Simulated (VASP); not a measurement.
```
CELL_PARAMETERS angstrom
      0.00000     3.04053     2.95468
      2.95554     0.00000     2.95468
      2.95554     3.04053     0.00000
ATOMIC_POSITIONS crystal
  Pb 0.00000 0.00000 0.00000
  F  0.25000 0.25000 0.25000
  F  0.74033 0.75967 0.75967
```

The base run (VASP): PBE GGA, plane waves, VASP's PBE PAW potentials (set 64). Run with PREC = Accurate, LREAL = .FALSE., LASPH = .TRUE., 520 eV cut-off, 6×6×6 Γ-centred mesh, Gaussian smearing of 0.050 eV, potentials Pb_d F.

One setting is varied; ΔE counts from the base run. The base run took about 20 core-seconds. Times come from single runs on busy shared machines, so they are rough: good to a factor of about 2.

Pressures at a finite cut-off, here 520 eV, hold a Pulay part, which wasn't tested here.

| setting | cost over the base run | electronic steps | ΔE (meV/atom) | pressure (GPa) |
|---|---|---|---|---|
| PREC = Normal | within a factor of 2 | 14 | -0.1 | 1.01 |
| PREC = Low | within a factor of 2 | 14 | -1.5 | 1.07 |
| base run | reference | 14 | 0.0 | 1.01 |
| PREC = Single | within a factor of 2 | 14 | -0.6 | 1.05 |
| LASPH = .FALSE. | within a factor of 2 | 14 | 0.0 | 1.01 |
| ADDGRID = .TRUE. | within a factor of 2 | 14 | 0.0 | 1.01 |
| LREAL = Auto | about 2 times | 14 | -0.6 | 1.01 |

Left out are runs that failed, have no time on record or changed the cell.

The compound is PbF2 in the fluorite structure, the β form. The cell was not relaxed at this level, it is distorted from the ideal structure.
